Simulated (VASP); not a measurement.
# YbCu4Au: structure and properties in VASP, part 7 of 12

Wanted: the relaxed cell of YbCu4Au and its properties. Left out of this account: 1 further run (vcrelax: its energy ran away). The start is a computed cell from the Materials Project.

VASP 6.6.1, plane waves and PAW; the level of theory is named at each step.

Still holding for the runs below: A U on the itinerant d states of such a compound is hard to justify; it moves the bands at the Fermi level.

Still holding for the runs below: This run allows spin, but its moments start at zero, where symmetry between the spins tends to hold them. Its electron count is odd, so without a moment it is a metal by construction. The k-mesh is coarse for a metal. DFT+U on an f shell has many metastable occupations, and no search among them was made.

So far. Step 6 (The orders side by side): All patterns lost their moments. Runs that ended non-magnetic differ by up to 5.6 meV an atom among themselves, which is the error from the unlike meshes of the cells. The session goes on with moments started at or near zero. Step 7 (Second relaxation): It ends with a largest force of 0.002 eV/Å and a pressure of 0.02 GPa. The volume moved by only 0.01 %, so the volume is settled.

## Step 8: Density, ELF and potential (LDA + U)

Level of this step: LDA, DFT+U (Cu d 4 eV, Yb f 5 eV), zero-moment start; plane waves and PAW (Yb, Cu, Au) (VASP).

A single point on the relaxed cell gives a clean self-consistent state, with density, ELF and potential written out.

Contents of INCAR:

```
SYSTEM = YbCu4Au
PREC = Accurate
ENCUT = 450
EDIFF = 1E-06
NELM = 150
ISMEAR = 1
SIGMA = 0.2
LREAL = .FALSE.
ALGO = Normal
GGA = CA
NBANDS = 51
ISPIN = 2
MAGMOM = -0 -0 -0 -0 -0 0
LDAU = .TRUE.
LDAUTYPE = 2
LDAUL = 3 2 -1
LDAUU = 5 4 0
LDAUJ = 0 0 0
LDAUPRINT = 1
LASPH = .TRUE.
LMAXMIX = 6
AMIX = 0.2
BMIX = 1E-04
AMIX_MAG = 0.8
BMIX_MAG = 1E-04
LORBIT = 11
LWAVE = .FALSE.
LCHARG = .TRUE.
ISIF = 2
LELF = .TRUE.
LVHAR = .TRUE.
```

Contents of POSCAR:

```
YbCu4Au
1.0
    0.0000000000      3.4508914945      3.4508914945
    3.4508914945      0.0000000000      3.4508914945
    3.4508914945      3.4508914945      0.0000000000
Yb Cu Au
1 4 1
Direct
    0.0000000000      0.0000000000      0.0000000000
    0.3755519436      0.3755519436      0.3755519436
    0.8733441692      0.3755519436      0.3755519436
    0.3755519436      0.3755519436      0.8733441692
    0.3755519436      0.8733441692      0.3755519436
    0.7500000000      0.7500000000      0.7500000000
```

Contents of KPOINTS:

```
Automatic mesh
0
Gamma
6 6 6
0 0 0
```

PAW data sets: Yb, Cu and Au (PBE family, release 64).

The run is started by

```sh
$ mpirun -np 8 vasp_std
```

Output:

```text
[banner, memory and clock lines left out]
running    8 mpi-ranks, on    1 nodes
 distrk:  each k-point on    8 cores,    1 groups
 distr:  one band on    1 cores,    8 groups

 POSCAR found type information on POSCAR YbCuAu
 POSCAR found :  3 types and       6 ions
 [... a notice as in an earlier step ...]

 [... a notice as in an earlier step ...]

 LDA part: xc-table for (Slater(with rela. corr.)+CA(PZ))
 , standard interpolation
|                                                                             |
|           W    W    AA    RRRRR   N    N  II  N    N   GGGG   !!!           |
|           W    W   A  A   R    R  NN   N  II  NN   N  G    G  !!!           |
|           W    W  A    A  R    R  N N  N  II  N N  N  G       !!!           |
|           W WW W  AAAAAA  RRRRR   N  N N  II  N  N N  G  GGG   !            |
|           WW  WW  A    A  R   R   N   NN  II  N   NN  G    G                |
|           W    W  A    A  R    R  N    N  II  N    N   GGGG   !!!           |
|                                                                             |
|     The number of bands has been changed from the values supplied in        |
|     The orbitals not found in the WAVECAR file will be initialized with     |
|     random numbers, which is usually adequate. For correlated               |
|     calculations, however, you should redo the groundstate calculation.     |
|     I found NBANDS = 51. Now, NBANDS = 56.                                  |
|                                                                             |

 POSCAR, INCAR and KPOINTS ok, starting setup
 FFT: planning ... GRIDC
 FFT: planning ... GRID_SOFT
 FFT: planning ... GRID
 WAVECAR not read
 entering main loop
       N       E                     dE             d eps       ncg     rms          rms(c)
DAV:   1     0.709779530370E+03    0.70978E+03   -0.26599E+04  5480   0.714E+03
DAV:   2     0.150880609494E+03   -0.55890E+03   -0.49964E+03  4584   0.987E+02
DAV:   3    -0.527334131825E+01   -0.15615E+03   -0.14643E+03  4024   0.272E+02
DAV:   4    -0.237880507761E+02   -0.18515E+02   -0.18091E+02  4416   0.106E+02
DAV:   5    -0.276028990265E+02   -0.38148E+01   -0.37999E+01  6728   0.394E+01    0.105E+02
DAV:   6    -0.243073784349E+02    0.32955E+01   -0.17862E+01  6768   0.389E+02    0.537E+01
DAV:   7    -0.266364123760E+02   -0.23290E+01   -0.64113E+01  5400   0.195E+02    0.338E+01
DAV:   8    -0.238860268733E+02    0.27504E+01   -0.45180E+00  5968   0.911E+01    0.235E+01
DAV:   9    -0.229923095829E+02    0.89372E+00   -0.24281E+00  5400   0.203E+02    0.188E+01
DAV:  10    -0.254033597606E+02   -0.24111E+01   -0.13803E+01  6272   0.809E+01    0.345E+01
DAV:  11    -0.232443741076E+02    0.21590E+01   -0.20370E+01  5584   0.817E+01    0.113E+01
DAV:  12    -0.237236612241E+02   -0.47929E+00   -0.86492E-01  6264   0.480E+01    0.117E+01
DAV:  13    -0.236963825248E+02    0.27279E-01   -0.14320E-01  6216   0.802E+00    0.129E+01
DAV:  14    -0.237551078950E+02   -0.58725E-01   -0.20629E-02  6792   0.101E+01    0.121E+01
DAV:  15    -0.235619945895E+02    0.19311E+00   -0.42987E-02  4904   0.336E+01    0.114E+01
DAV:  16    -0.230206078724E+02    0.54139E+00   -0.81188E-01  4840   0.129E+02    0.683E+00
DAV:  17    -0.230336724853E+02   -0.13065E-01   -0.24706E-01  5856   0.482E+00    0.776E+00
DAV:  18    -0.230611439575E+02   -0.27471E-01   -0.28979E-02  6240   0.603E+00    0.728E+00
DAV:  19    -0.230754719982E+02   -0.14328E-01   -0.67400E-03  6496   0.266E+00    0.653E+00
DAV:  20    -0.230832829579E+02   -0.78110E-02   -0.26774E-03  6984   0.141E+00    0.494E+00
DAV:  21    -0.230904849364E+02   -0.72020E-02   -0.22383E-03  6760   0.120E+00    0.320E+00
DAV:  22    -0.230874576022E+02    0.30273E-02   -0.10813E-03  6896   0.694E-01    0.287E+00
DAV:  23    -0.230723482839E+02    0.15109E-01   -0.24650E-03  5552   0.272E+00    0.273E+00
DAV:  24    -0.230416587127E+02    0.30690E-01   -0.13792E-02  5472   0.606E+00    0.227E+00
DAV:  25    -0.230335766992E+02    0.80820E-02   -0.57377E-03  6472   0.198E+00    0.190E+00
DAV:  26    -0.230363566219E+02   -0.27799E-02   -0.66374E-04  6504   0.663E-01    0.208E+00
DAV:  27    -0.230644518649E+02   -0.28095E-01   -0.15261E-02  5488   0.589E+00    0.245E+00
DAV:  28    -0.230484311939E+02    0.16021E-01   -0.46867E-03  5600   0.344E+00    0.254E+00
DAV:  29    -0.230299556416E+02    0.18476E-01   -0.85240E-03  5648   0.451E+00    0.372E+00
DAV:  30    -0.230186601593E+02    0.11295E-01   -0.57355E-03  5856   0.332E+00    0.418E+00
[...]
DAV:  35    -0.230065390958E+02    0.75681E-03   -0.37442E-04  6448   0.607E-01    0.121E+00
DAV:  36    -0.230058389508E+02    0.70015E-03   -0.42413E-04  5832   0.719E-01    0.758E-01
DAV:  37    -0.230054561504E+02    0.38280E-03   -0.39736E-04  6656   0.575E-01    0.398E-01
DAV:  38    -0.230052411790E+02    0.21497E-03   -0.25747E-04  5544   0.534E-01    0.301E-01
DAV:  39    -0.230052299192E+02    0.11260E-04   -0.82875E-05  6568   0.807E-02    0.269E-01
DAV:  40    -0.230052348011E+02   -0.48819E-05   -0.90722E-06  4784   0.280E-02    0.245E-01
DAV:  41    -0.230051719235E+02    0.62878E-04   -0.83358E-05  4064   0.331E-01    0.169E-01
DAV:  42    -0.230051626675E+02    0.92560E-05   -0.17892E-05  5768   0.101E-01    0.665E-02
DAV:  43    -0.230051642049E+02   -0.15374E-05   -0.34353E-06  3824   0.278E-02    0.324E-02
DAV:  44    -0.230051618389E+02    0.23659E-05   -0.13842E-06  2360   0.419E-02    0.253E-02
DAV:  45    -0.230051587342E+02    0.31047E-05   -0.68660E-06  3784   0.879E-02    0.195E-02
DAV:  46    -0.230051589671E+02   -0.23282E-06   -0.22630E-06  3488   0.902E-03
   1 F= -.23005159E+02 E0= -.23000019E+02  d E =-.154190E-01  mag=    -0.0001
```

Elapsed: 40 s, on 8 MPI ranks of Intel Xeon 6975P-C (Granite Rapids), shared host; peak memory 1.2 GiB.

OUTCAR, selected parts (step 8):

```text
   k-points           NKPTS =     16   k-points in BZ     NKDIM =     16   number of bands    NBANDS=     56

   NELECT =      79.0000    total number of electrons

atom =   1  type =  1  l = 3

 onsite density matrix

spin component  1

  0.9806  0.0000  0.0003 -0.0000  0.0000 -0.0000  0.0000
  0.0000  0.9822 -0.0000  0.0000  0.0000  0.0000 -0.0000
  0.0003 -0.0000  0.9804  0.0000 -0.0000 -0.0000 -0.0000
 -0.0000  0.0000  0.0000  0.9808  0.0000 -0.0000 -0.0000
  0.0000  0.0000 -0.0000  0.0000  0.9804  0.0000 -0.0003
 -0.0000  0.0000 -0.0000 -0.0000  0.0000  0.9802  0.0000
  0.0000 -0.0000 -0.0000 -0.0000 -0.0003  0.0000  0.9806

spin component  2

  0.9806  0.0000  0.0003 -0.0000  0.0000 -0.0000  0.0000
  0.0000  0.9822 -0.0000  0.0000  0.0000  0.0000 -0.0000
  0.0003 -0.0000  0.9805  0.0000 -0.0000 -0.0000 -0.0000
 -0.0000  0.0000  0.0000  0.9808  0.0000 -0.0000 -0.0000
  0.0000  0.0000 -0.0000  0.0000  0.9805  0.0000 -0.0003
 -0.0000  0.0000 -0.0000 -0.0000  0.0000  0.9802  0.0000
  0.0000 -0.0000 -0.0000 -0.0000 -0.0003  0.0000  0.9806

 occupancies and eigenvectors

  o =  0.9802  v =  0.0000 -0.0000  0.0000 -0.0000  0.0154  0.9998  0.0119  0.0000  0.0000  0.0000  0.0000  0.0000  0.0000  0.0000      0.0000  0.0000  0.0000  0.0000  0.0000  0.0000  0.0000  0.0000  0.0000  0.0000  0.0000  0.0000  0.0000  0.0000
  o =  0.9802  v = -0.6124  0.0000  0.7906 -0.0000  0.0000 -0.0000  0.0000  0.0000  0.0000  0.0000  0.0000  0.0000  0.0000  0.0000      0.0000  0.0000  0.0000  0.0000  0.0000  0.0000  0.0000  0.0000  0.0000  0.0000  0.0000  0.0000  0.0000  0.0000
  o =  0.9802  v =  0.0000 -0.0000 -0.0000  0.0000  0.7904 -0.0195  0.6123  0.0000  0.0000  0.0000  0.0000  0.0000  0.0000  0.0000      0.0000  0.0000  0.0000  0.0000  0.0000  0.0000  0.0000  0.0000  0.0000  0.0000  0.0000  0.0000  0.0000  0.0000
  o =  0.9802  v =  0.0000  0.0000  0.0000  0.0000  0.0000  0.0000  0.0000  0.0000 -0.0000  0.0000  0.0000 -0.0208  0.9997 -0.0161      0.0000  0.0000  0.0000  0.0000  0.0000  0.0000  0.0000  0.0000  0.0000  0.0000  0.0000  0.0000  0.0000  0.0000
  o =  0.9802  v =  0.0000  0.0000  0.0000  0.0000  0.0000  0.0000  0.0000 -0.6124  0.0000  0.7906 -0.0000  0.0000 -0.0000  0.0000      0.0000  0.0000  0.0000  0.0000  0.0000  0.0000  0.0000  0.0000  0.0000  0.0000  0.0000  0.0000  0.0000  0.0000
  o =  0.9802  v =  0.0000  0.0000  0.0000  0.0000  0.0000  0.0000  0.0000  0.0000 -0.0000 -0.0000 -0.0000  0.7903  0.0263  0.6122      0.0000  0.0000  0.0000  0.0000  0.0000  0.0000  0.0000  0.0000  0.0000  0.0000  0.0000  0.0000  0.0000  0.0000
  o =  0.9808  v =  0.0000  0.0000  0.0000  1.0000  0.0003  0.0000 -0.0003  0.0000  0.0000  0.0000  0.0000  0.0000  0.0000  0.0000      0.0000  0.0000  0.0000  0.0000  0.0000  0.0000  0.0000  0.0000  0.0000  0.0000  0.0000  0.0000  0.0000  0.0000
  o =  0.9808  v = -0.7906 -0.0000 -0.6124  0.0000 -0.0000  0.0000 -0.0000  0.0000  0.0000  0.0000  0.0000  0.0000  0.0000  0.0000      0.0000  0.0000  0.0000  0.0000  0.0000  0.0000  0.0000  0.0000  0.0000  0.0000  0.0000  0.0000  0.0000  0.0000
  o =  0.9808  v =  0.0000  0.0000 -0.0000  0.0004 -0.6124  0.0000  0.7906  0.0000  0.0000  0.0000  0.0000  0.0000  0.0000  0.0000      0.0000  0.0000  0.0000  0.0000  0.0000  0.0000  0.0000  0.0000  0.0000  0.0000  0.0000  0.0000  0.0000  0.0000
  o =  0.9808  v =  0.0000  0.0000  0.0000  0.0000  0.0000  0.0000  0.0000  0.0000  0.0000  0.0000  1.0000 -0.0034 -0.0000  0.0043      0.0000  0.0000  0.0000  0.0000  0.0000  0.0000  0.0000  0.0000  0.0000  0.0000  0.0000  0.0000  0.0000  0.0000
  o =  0.9808  v =  0.0000  0.0000  0.0000  0.0000  0.0000  0.0000  0.0000 -0.7906 -0.0000 -0.6124  0.0000 -0.0000  0.0000 -0.0000      0.0000  0.0000  0.0000  0.0000  0.0000  0.0000  0.0000  0.0000  0.0000  0.0000  0.0000  0.0000  0.0000  0.0000
[...]
-0.0038  0.0019  0.9362 -0.0019 -0.0000
 -0.0010 -0.0010 -0.0019  0.9337 -0.0033
 -0.0000 -0.0033 -0.0000 -0.0033  0.9362

 occupancies and eigenvectors

  o =  0.9294  v = -0.2141 -0.4437 -0.1818 -0.6578 -0.5399  0.0000  0.0000  0.0000  0.0000  0.0000      0.0000  0.0000  0.0000  0.0000  0.0000  0.0000  0.0000  0.0000  0.0000  0.0000
  o =  0.9294  v = -0.6360  0.5034 -0.5399 -0.1326  0.1818  0.0000  0.0000  0.0000  0.0000  0.0000      0.0000  0.0000  0.0000  0.0000  0.0000  0.0000  0.0000  0.0000  0.0000  0.0000
  o =  0.9294  v =  0.0000  0.0000  0.0000  0.0000  0.0000  0.2948  0.3746  0.2503  0.6695  0.5118      0.0000  0.0000  0.0000  0.0000  0.0000  0.0000  0.0000  0.0000  0.0000  0.0000
  o =  0.9294  v =  0.0000  0.0000  0.0000  0.0000  0.0000  0.6028 -0.5567  0.5118  0.0461 -0.2503      0.0000  0.0000  0.0000  0.0000  0.0000  0.0000  0.0000  0.0000  0.0000  0.0000
  o =  0.9357  v =  0.5774  0.5774  0.0000 -0.5774  0.0000  0.0000  0.0000  0.0000  0.0000  0.0000      0.0000  0.0000  0.0000  0.0000  0.0000  0.0000  0.0000  0.0000  0.0000  0.0000
  o =  0.9357  v =  0.0000  0.0000  0.0000  0.0000  0.0000  0.5774  0.5774  0.0000 -0.5774  0.0000      0.0000  0.0000  0.0000  0.0000  0.0000  0.0000  0.0000  0.0000  0.0000  0.0000
  o =  0.9395  v = -0.4652  0.2326  0.8219 -0.2326 -0.0000  0.0000  0.0000  0.0000  0.0000  0.0000      0.0000  0.0000  0.0000  0.0000  0.0000  0.0000  0.0000  0.0000  0.0000  0.0000
  o =  0.9395  v =  0.0000 -0.4028  0.0000 -0.4028  0.8219  0.0000  0.0000  0.0000  0.0000  0.0000      0.0000  0.0000  0.0000  0.0000  0.0000  0.0000  0.0000  0.0000  0.0000  0.0000
  o =  0.9395  v =  0.0000  0.0000  0.0000  0.0000  0.0000 -0.4651  0.2326  0.8219 -0.2326  0.0000      0.0000  0.0000  0.0000  0.0000  0.0000  0.0000  0.0000  0.0000  0.0000  0.0000
  o =  0.9395  v =  0.0000  0.0000  0.0000  0.0000  0.0000  0.0000 -0.4028  0.0000 -0.4028  0.8219      0.0000  0.0000  0.0000  0.0000  0.0000  0.0000  0.0000  0.0000  0.0000  0.0000

 E-fermi :   6.9290

 spin component 1
 k-point     1 :       0.0000    0.0000    0.0000
  band No.  band energies     occupation
    ...
     36       6.0196      1.00000
     37       6.0196      1.00000
     38       6.8271      0.87517
     39       6.8271      0.87517
     40       6.8271      0.87517
     41       7.0177      0.16236
     42       9.6235     -0.00000
     43       9.6235     -0.00000
     44      10.1228     -0.00000
     45      11.7295      0.00000
    ...

 k-point     2 :       0.1667    0.0000    0.0000
  band No.  band energies     occupation
    ...
     36       6.0249      1.00000
     37       6.0249      1.00000
     38       6.0661      1.00000
     39       6.9081      0.58762
     40       6.9081      0.58762
     41       7.4476     -0.00076
     42       9.4899     -0.00000
     43       9.4899     -0.00000
     44      10.6957     -0.00000
     45      12.1075      0.00000
    ...

  Total       -0.1603710     -0.1603710     -0.1603710     -0.0000000     -0.0000000      0.0000000
  in kB       -3.1261688     -3.1261688     -3.1261688     -0.0000000     -0.0000000      0.0000000
  external PRESSURE =      -3.1261688 kB  Pullay stress =       0.0000000 kB

 POSITION                                       TOTAL-FORCE (eV/Angst)
 -----------------------------------------------------------------------------------
      0.00000      0.00000      0.00000         0.000000      0.000000      0.000000
      2.59198      2.59198      2.59198        -0.002477     -0.002477     -0.002477
      2.59198      4.30980      4.30980        -0.002477      0.002477      0.002477
      4.30980      4.30980      2.59198         0.002477      0.002477     -0.002477
      4.30980      2.59198      4.30980         0.002477     -0.002477      0.002477
      5.17634      5.17634      5.17634         0.000000      0.000000      0.000000
 -----------------------------------------------------------------------------------
    total drift:                                0.000001      0.000001      0.000003

  FREE ENERGIE OF THE ION-ELECTRON SYSTEM (eV)
  ---------------------------------------------------
  free  energy   TOTEN  =       -23.0051589671 eV

  energy  without entropy=      -22.9897399325  energy(sigma->0) =      -23.00001929

 magnetization (x)
# of ion       s       p       d       f       tot
--------------------------------------------------
    1       -0.000   0.000  -0.000  -0.000  -0.000
    2       -0.000  -0.000  -0.000   0.000  -0.000
    3       -0.000  -0.000  -0.000   0.000  -0.000
    4       -0.000  -0.000  -0.000   0.000  -0.000
    5       -0.000  -0.000  -0.000   0.000  -0.000
    6        0.000  -0.000   0.000   0.000  -0.000
--------------------------------------------------
tot         -0.000  -0.000  -0.000  -0.000  -0.000

[... 5 parts as in an earlier step ...]

[... 17 further parts left out ...]
```

With spin, VASP writes an ELF for each channel.

Numbers from this step:

| Property | Result |
| --- | --- |
| SCF cycles | 46 |
| bands | 56 |
| pressure | -0.3126 GPa |

Valence electrons inside each PAW sphere by angular momentum. Sphere charges, by row:

| atom | s (e) | p (e) | d (e) | f (e) | tot (e) |
| --- | --- | --- | --- | --- | --- |
| Yb1 | 2.164 | 6.084 | 0.448 | 13.72 | 22.41 |
| Cu2 | 0.496 | 0.378 | 9.324 | 0 | 10.2 |
| Cu3 | 0.496 | 0.378 | 9.324 | 0 | 10.2 |
| Cu4 | 0.496 | 0.378 | 9.324 | 0 | 10.2 |
| Cu5 | 0.496 | 0.378 | 9.324 | 0 | 10.2 |
| Au6 | 0.672 | 0.384 | 8.651 | 0 | 9.706 |

Valence density in the ac plane of a cell with a along [110], b along [-110] and c along [001] of the cube at fractional y = 0.000, with atoms of Yb and Cu and Au within 0.2 Å of it. It is the smooth field of the valence electrons, not physical close to the nuclei.

Ten steps, logarithmic in the rise over the least value, from '0' (0 e/Å³) to '9' (21 e/Å³), each cell a mean:
```
984100000015899620000000279
762000100002677410001000147
320000110000232100011100012
000000110000000000001000000
001221001221000122110112210
025652113565201366411146631
137984114897312688621268852
137874114787312588621268852
124652002564211356310146531
011110000111101111100011110
100000110000010000011100001
100012332100011000133310001
000024554200000001345431000
000135665310000002456542000
000135665310000002456542000
100024554200011001355431001
531012332101354200233310024
873000110004788520011100258
985100000015899730000000379
```
Columns run along a (9.8 Å), rows up along c (6.9 Å), edges of the conventional cell, whose origin can differ from the input's. Atoms in or near the plane, at fractional coordinates: Yb at (0.50, 0.00), Yb at (0.00, 0.00), Cu at (0.88, 0.62), Cu at (0.38, 0.62), Cu at (0.62, 0.62), Cu at (0.12, 0.62), Au at (0.75, 0.25), Au at (0.25, 0.25).

ELF of up spins in the ac plane of a cell with a along [110], b along [-110] and c along [001] of the cube at fractional y = 0.000, with atoms of Yb and Cu and Au within 0.2 Å of it. It is the smooth field of the valence electrons, not physical close to the nuclei.

Values, 10 rows by 16 columns, each cell a mean:
```
0.65 0.38 0.16 0.25 0.24 0.20 0.25 0.64 0.65 0.38 0.16 0.25 0.24 0.20 0.25 0.64
0.22 0.15 0.26 0.28 0.26 0.28 0.16 0.20 0.22 0.15 0.26 0.28 0.26 0.28 0.16 0.20
0.20 0.19 0.18 0.26 0.28 0.20 0.18 0.20 0.20 0.19 0.18 0.26 0.28 0.20 0.18 0.20
0.21 0.06 0.02 0.19 0.22 0.06 0.02 0.19 0.21 0.06 0.02 0.19 0.22 0.06 0.02 0.19
0.25 0.15 0.11 0.20 0.22 0.14 0.12 0.23 0.25 0.15 0.11 0.20 0.22 0.14 0.12 0.23
0.26 0.24 0.22 0.28 0.29 0.22 0.23 0.26 0.26 0.24 0.22 0.28 0.29 0.22 0.23 0.26
0.22 0.24 0.29 0.23 0.19 0.30 0.25 0.23 0.22 0.24 0.29 0.23 0.19 0.30 0.25 0.23
0.17 0.23 0.34 0.08 0.04 0.30 0.27 0.18 0.17 0.23 0.34 0.08 0.04 0.30 0.27 0.18
0.34 0.17 0.31 0.31 0.27 0.35 0.17 0.30 0.34 0.17 0.31 0.31 0.27 0.35 0.17 0.30
0.62 0.44 0.15 0.28 0.28 0.19 0.29 0.66 0.62 0.44 0.15 0.28 0.28 0.19 0.29 0.66
```
Columns run along a (9.8 Å), rows up along c (6.9 Å), edges of the conventional cell, whose origin can differ from the input's. Atoms in or near the plane, at fractional coordinates: Yb at (0.50, 0.00), Yb at (0.00, 0.00), Cu at (0.88, 0.62), Cu at (0.38, 0.62), Cu at (0.62, 0.62), Cu at (0.12, 0.62), Au at (0.75, 0.25), Au at (0.25, 0.25).

Electrostatic potential energy in the ac plane of a cell with a along [110], b along [-110] and c along [001] of the cube at fractional y = 0.000, with atoms of Yb and Cu and Au within 0.2 Å of it. With pseudopotentials it is smooth inside the atoms' cores, unlike the true potential.

Values in eV, 10 rows by 16 columns, each cell a mean:
```
 -4  -7  -1   1   0   0  -6  -4  -4  -7  -1   1   0   0  -6  -4
 -5  -2   1   0   0   1  -1  -5  -5  -2   1   0   0   1  -1  -5
 -1 -13 -16  -2   0 -13 -17  -3  -1 -13 -16  -2   0 -13 -17  -3
 -7 -39 -45 -14  -7 -39 -45 -15  -7 -39 -45 -14  -7 -39 -45 -15
 -2 -23 -27  -5  -1 -22 -27  -6  -2 -23 -27  -5  -1 -22 -27  -6
  0   1   1  -1  -2   0   1   0   0   1   1  -1  -2   0   1   0
  0   1  -6 -36 -41 -13   1   0   0   1  -6 -36 -41 -13   1   0
  0   1 -15 -51 -53 -27   0   0   0   1 -15 -51 -53 -27   0   0
 -6  -4  -4 -25 -30  -8  -2  -6  -6  -4  -4 -25 -30  -8  -2  -6
 -3  -6  -1   1   1   0  -6  -3  -3  -6  -1   1   1   0  -6  -3
```
Columns run along a (9.8 Å; values clipped at the 3rd and 97th percentile), rows up along c (6.9 Å), edges of the conventional cell, whose origin can differ from the input's. Atoms in or near the plane, at fractional coordinates: Yb at (0.50, 0.00), Yb at (0.00, 0.00), Cu at (0.88, 0.62), Cu at (0.38, 0.62), Cu at (0.62, 0.62), Cu at (0.12, 0.62), Au at (0.75, 0.25), Au at (0.25, 0.25).

In this run the pressure is -0.31 GPa, with stress components up to 0.31 GPa and forces up to 0.004 eV/Å, so either the cell is not fully relaxed at these settings or the loop stopped before the stress settled.

(Part 7 of 12 ends here.)

[Lines on the potential files, build, host, timing and source positions are cut from VASP's logs without a mark.]

[Logs are printed without paths, hosts, clocks, repeated set-up lines and the standing remarks that a program may print on its own settings, such as how far it seeks lower states.]

[Hosts, paths, dates, database ids (printed as entryN), source tags and the programs' standing remarks are cut or masked in the printed files.]

[A measured line is paired with the nearest computed mode of its activity, which favours agreement.]

[In band tables of VASP the shares of atoms and orbitals are scaled to a sum of 1 inside the atoms' spheres.]
